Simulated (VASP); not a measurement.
# LuSb (rocksalt type) (Fm-3m) in VASP: further runs

Runs on LuSb (rocksalt type). Level: PBEsol. Tasks: single point.

Everything below comes from runs of VASP 6.6.1. Logs are shortened: lines on timing, memory, paths and dates and some standing lists are left out, and cuts for length are marked.

### Step 1. The cell of the first run

Symmetry: Fm-3m, No. 225, cubic system. Conventional cell: a = 5.273 Å, b = 5.273 Å, c = 5.273 Å, α = 90.00°, β = 90.00°, γ = 90.00°. Lu (site symmetry m-3m) has 6 Sb at 2.64 Å within 3.5 Å. Sb (site symmetry m-3m) has 6 Lu at 2.64 Å within 3.5 Å.

### Step 2. Single point, PBEsol (volume scaled by 0.68)

The input, INCAR:

```
SYSTEM = LuSb
ALGO = Normal
EDIFF = 1E-6
ENCUT = 520
GGA = PS
ISIF = 2
ISMEAR = -1
LASPH = .True.
LCHARG = .False.
LREAL = .False.
LWAVE = .False.
NBANDS = 22
NELM = 80
PREC = Accurate
SIGMA = 0.1
```

The input, KPOINTS:

```
k-points
0
Gamma
  12 12 12
  0 0 0
```

The input, POSCAR:

```
LuSb
1.0
    0.0000000000      2.6365084687      2.6365084687
    2.6365084687      0.0000000000      2.6365084687
    2.6365084687      2.6365084687      0.0000000000
Lu Sb
1 1
Direct
    0.0000000000      0.0000000000      0.0000000000
    0.5000000000      0.5000000000      0.5000000000
```

Potentials or basis: VASP PAW PBE potentials, release 64 (Lu, Sb).

The run is started by

```
$ cat potpaw_PBE.64/Lu/POTCAR potpaw_PBE.64/Sb/POTCAR > POTCAR
$ mpirun -np 1 vasp_std > vasp.out
```

OUTCAR:

```text
SYSTEM = LuSb
   EDIFF = 1E-6
   ENCUT = 520
   GGA = PS
   ISIF = 2
   ISMEAR = -1
   LASPH = .True.
   LREAL = .False.
   NELM = 80
   PREC = Accurate

 ion  position               nearest neighbor table
   1  0.000  0.000  0.000-   2 2.64   2 2.64   2 2.64   2 2.64   2 2.64   2 2.64
   2  0.500  0.500  0.500-   1 2.64   1 2.64   1 2.64   1 2.64   1 2.64   1 2.64

  LATTYP: Found a face centered cubic cell.
 ALAT       =     5.2730169374

  Lattice vectors:

 A1 = (   0.0000000000,   2.6365084687,   2.6365084687)
 A2 = (   2.6365084687,   0.0000000000,   2.6365084687)
 A3 = (   2.6365084687,   2.6365084687,   0.0000000000)

Analysis of symmetry for initial positions (statically):
=====================================================================
 Subroutine PRICEL returns:
 Original cell was already a primitive cell.

 Routine SETGRP: Setting up the symmetry group for a
 face centered cubic supercell.

 Subroutine GETGRP returns: Found 48 space group operations
 (whereof 48 operations were pure point group operations)
 out of a pool of 48 trial point group operations.

The static configuration has the point symmetry O_h .

Analysis of symmetry for dynamics (positions and initial velocities):
=====================================================================
 Subroutine PRICEL returns:
 Original cell was already a primitive cell.

 Routine SETGRP: Setting up the symmetry group for a
 face centered cubic supercell.

 Subroutine GETGRP returns: Found 48 space group operations
 (whereof 48 operations were pure point group operations)
 out of a pool of 48 trial point group operations.

The dynamic configuration has the point symmetry O_h .

 Subroutine INISYM returns: Found 48 space group operations
 (whereof 48 operations are pure point group operations),
 and found     1 'primitive' translations

----------------------------------------------------------------------------------------

                                     Primitive cell

  volume of cell :      36.6537

  direct lattice vectors                    reciprocal lattice vectors
     0.000000000  2.636508469  2.636508469    -0.189644754  0.189644754  0.189644754
     2.636508469  0.000000000  2.636508469     0.189644754 -0.189644754  0.189644754
     2.636508469  2.636508469  0.000000000     0.189644754  0.189644754 -0.189644754

  length of vectors
     3.728586034  3.728586034  3.728586034     0.328474349  0.328474349  0.328474349

  position of ions in fractional coordinates (direct lattice)
[... 69 lines left out ...]
 SYSTEM =  LuSb
   PREC   = accura    normal or accurate (medium, high low for compatibility)
   ISTART =      0    job   : 0-new  1-cont  2-samecut
   ICHARG =      2    charge: 1-file 2-atom 10-const
   ISPIN  =      1    spin polarized calculation?
   LNONCOLLINEAR =      F non collinear calculations
   LSORBIT =      F    spin-orbit coupling
   LASPH  =      T    aspherical Exc in radial PAW
   ENCUT  =  520.0 eV  38.22 Ry    6.18 a.u.   6.93  6.93  6.93*2*pi/ulx,y,z
   NELM   =     80;   NELMIN=  2; NELMDL= -5     # of ELM steps
   EDIFF  = 0.1E-05   stopping-criterion for ELM
   LREAL  =      F    real-space projection
   EDIFFG = 0.1E-04   stopping-criterion for IOM
   NSW    =      0    number of steps for IOM
   IBRION =     -1    ionic relax: 0-MD 1-quasi-New 2-CG
   NFREE  =      0    steps in history (QN), initial steepest desc. (CG)
   ISIF   =      2    stress and relaxation
   ISYM   =      2    0-nonsym 1-usesym 2-fastsym
   POTIM  = 0.5000    time-step for ionic-motion
   TEBEG  =    0.0;   TEEND  =   0.0 temperature during run
   PSTRESS=    0.0 pullay stress
   NELECT =      30.0000    total number of electrons
   NUPDOWN=      -1.0000    fix difference up-down
   EMIN   =  10.00;   EMAX   =-10.00  energy-range for DOS
   EFERMI =   0.00;   METHOD = LEGACY
   ISMEAR =    -1;   SIGMA  =   0.10  broadening in eV -4-tet -1-fermi 0-gaus
   EFERMI_NEDOS =   21; number of points for ismear=-14 and -15
   IALGO  =     38    algorithm
   IMIX   =      4    mixing-type and parameters
     AMIX     =   0.40;   BMIX     =  1.00
     AMIX_MAG =   1.60;   BMIX_MAG =  1.00
  volume/ion in A,a.u.               =      18.33       123.68
  Fermi-wavevector in a.u.,A,eV,Ry     =   1.531356  2.893843 31.906346  2.345050
  Thomas-Fermi vector in A             =   2.638712
   LORBIT       =      0    0 simple, 1 ext, 2 COOP (PROOUT), +10 PAW based schemes
   GGA     = PS    functional components
   LHFCALC =     F    Hartree Fock is set to
   AEXX    =    0.0000 exact exchange contribution
   IVDW    =     0    specifies the selected vdW correction
   LEPSILON=     F    determine dielectric tensor
   LRPA    =     F    only Hartree local field effects (RPA)
 non-spin polarized calculation
  energy-cutoff  :      520.00
  volume of cell :       36.65
 maximum number of plane-waves:      1004
   NGX = 13   NGY = 13   NGZ = 13

 number of electron      30.0000003 magnetization

 Free energy of the ion-electron system (eV)
  ---------------------------------------------------
  ext. energy  EPLUGINS =         0.00000000
  ---------------------------------------------------
  free energy    TOTEN  =        -9.32022230 eV

  energy without entropy =       -9.30690841  energy(sigma->0) =       -9.31356536

 E-fermi :   8.5869     XC(G=0): -12.5948

 val. band max:        8.5765414552   @ k =  -0.0833   0.0833   0.0000
 cond. band min:       8.5908494373   @ k =   0.4167   0.3333   0.0000
 fundamental gap:      0.0143079820
 Fermi energy:         8.5868504106

 k-point     1 :       0.0000    0.0000    0.0000
  band No.  band energies     occupation
      1     -46.8987      2.00000
      2     -17.6966      2.00000
      3     -17.6966      2.00000
      4     -17.6966      2.00000
      5      -3.9517      2.00000
      6       3.9601      2.00000
[... 589 lines left out ...]
     21      16.8492      0.00000
     22      20.3047      0.00000

 [... further k-points ...]
[... 5 lines left out ...]
  --------------------------------------------------------------------------------------
  -------------------------------------------------------------------------------------
  Total       12.9717917     12.9717917     12.9717917     -0.0000000      0.0000000      0.0000000
  in kB      567.0130318    567.0130318    567.0130318     -0.0000000      0.0000000      0.0000000
  external PRESSURE =     567.0130318 kB  Pullay stress =       0.0000000 kB

 VOLUME and BASIS-vectors are now :
 -----------------------------------------------------------------------------
  energy-cutoff  :      520.00
  volume of cell :       36.65
      direct lattice vectors                 reciprocal lattice vectors
     0.000000000  2.636508469  2.636508469    -0.189644754  0.189644754  0.189644754
     2.636508469  0.000000000  2.636508469     0.189644754 -0.189644754  0.189644754
     2.636508469  2.636508469  0.000000000     0.189644754  0.189644754 -0.189644754

 POSITION                                       TOTAL-FORCE (eV/Angst)
 -----------------------------------------------------------------------------------
      0.00000      0.00000      0.00000         0.000000      0.000000      0.000000
      2.63651      2.63651      2.63651        -0.000000     -0.000000     -0.000000
 -----------------------------------------------------------------------------------
    total drift:                               -0.000000     -0.000000      0.000000

  FREE ENERGIE OF THE ION-ELECTRON SYSTEM (eV)
  ---------------------------------------------------
  free  energy   TOTEN  =        -9.3202222978 eV

  energy  without entropy=       -9.3069084133  energy(sigma->0) =       -9.31356536
```

It took 31 s on 1 thread of Intel Xeon Platinum 8488C (Sapphire Rapids), shared host; peak memory 0.21 GiB.

What came out:

```yaml
Free_energy: -9.3202 eV
Pressure: 56.7 GPa
Band_gap_on_the_k_mesh: zero (band 15 reaches 9.43 eV, above the bottom of band 16 at 8.23 eV)
```

Caveat: the PAW data sets were made with another functional, which shifts forces and pressure a little; spin-orbit coupling is left out, which moves the levels of the heavy elements.

### Step 3. Single point, PBEsol (volume scaled by 0.76)

The input, INCAR:

```
ALGO = Normal
EDIFF = 1E-6
ENCUT = 520
GGA = PS
ISIF = 2
ISMEAR = -1
LASPH = T
LCHARG = F
LREAL = F
LWAVE = F
NBANDS = 22
NELM = 100
PREC = Accurate
SIGMA = 0.1
```

The input, KPOINTS:

```
k-points
0
Gamma
  12 12 12
```

The input, POSCAR:

```
LuSb
1.0
    0.0000000000      2.7360922158      2.7360922158
    2.7360922158      0.0000000000      2.7360922158
    2.7360922158      2.7360922158      0.0000000000
Lu Sb
1 1
Direct
    0.0000000000      0.0000000000      0.0000000000
    0.5000000000      0.5000000000      0.5000000000
```

Potentials or basis: VASP PAW PBE potentials, release 64 (Lu, Sb).

The run is started by

```
$ cat potpaw_PBE.64/Lu/POTCAR potpaw_PBE.64/Sb/POTCAR > POTCAR
$ mpirun -np 1 vasp_std > vasp.out
```

Wall time 39 s (1 thread of Intel Xeon Platinum 8488C (Sapphire Rapids), shared host); peak memory 0.22 GiB.

It converged, with:

| Property | Result |
| --- | --- |
| Free energy | -10.4951 eV |
| Pressure | 32.5 GPa |
| Band gap on the k mesh | zero (band 15 reaches 8.44 eV, above the bottom of band 16 at 6.93 eV) |

Levels at points of the mesh, in eV from the Fermi level:
```tsv
k point	band 12	band 13	band 14	band 15	band 16	band 17	band 18	band 19
(0.00, 0.00, 0.00)	-4.52	1.02	1.02	1.02	1.92	1.92	1.92	2.34
(0.50, 0.00, 0.00)	-4.51	-4.50	-2.39	-2.39	3.94	3.94	4.08	4.31
(0.50, 0.50, 0.00)	-4.52	-3.72	-1.37	-0.41	-0.41	3.38	3.74	5.17
```

Caveat: the PAW data sets were made with another functional, which shifts forces and pressure a little; spin-orbit coupling is left out, which moves the levels of the heavy elements.
